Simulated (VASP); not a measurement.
Level of theory: PBE GGA, VASP's PBE PAW potentials (set 64) (plane waves; VASP).

The input files of a VASP run:

### INCAR
```
LCHARG=.False.
GGA=PE   # PBE
NELM=100   # most electronic steps
ISMEAR=-1   # Fermi-Dirac
LASPH=.True.   # aspherical one-centre terms
ISIF=2   # forces and stress, cell fixed
LWAVE=.False.
EDIFF=1E-6   # SCF stop (eV)
ALGO=Normal   # blocked Davidson
ENCUT=400   # plane-wave cut-off (eV)
SYSTEM=GeO2
LREAL=.False.   # projection in real space or not
SIGMA=0.05
LMAXMIX=4   # l cut-off of mixed one-centre charges
PREC=Accurate
```

**POSCAR**
```
GeO2
8.778950
  0.5000000000   0.0000000000   0.0000000000
  0.0000000000   0.5000000000   0.0000000000
  0.0000000000   0.0000000000   0.3259560654
Ge O
2 4
Cartesian
  0.2500000000   0.2500000000   0.1629780327
  0.0000000000   0.0000000000   0.0000000000
  0.3471150000   0.3471150000   0.0000000000
  0.1528850000   0.1528850000   0.0000000000
  0.4028850000   0.0971150000   0.1629780327
  0.0971150000   0.4028850000   0.1629780327
```

File KPOINTS:
```
Regular mesh
0
G
 4 4 5
```

POTCAR, in this order: Ge_d O (PBE.64 set). Program: vasp_std.

Task: What will the output report for the number of irreducible k-points (NKPTS), largest plane-wave count, number of space-group operations, FFT grid (NGX, NGY, NGZ)?

Result: 
```yaml
number of irreducible k-points (NKPTS): 18
largest_plane_wave_count: 1013
number_of_space_group_operations: 16
FFT grid (NGX, NGY, NGZ): 30 × 30 × 20
```

The structure comes from a computed database's GeO2 entry; how it stands against other phases isn't given here. The cell was not relaxed at this level. The k-mesh is coarse (spacing up to 0.44 per Å, 2π included), but the values asked for here are set-up counts, not results to be converged. The run is one of a series of settings (KPOINTS 4×4×5 Γ-centred mesh against the base run), some of them coarse on purpose.
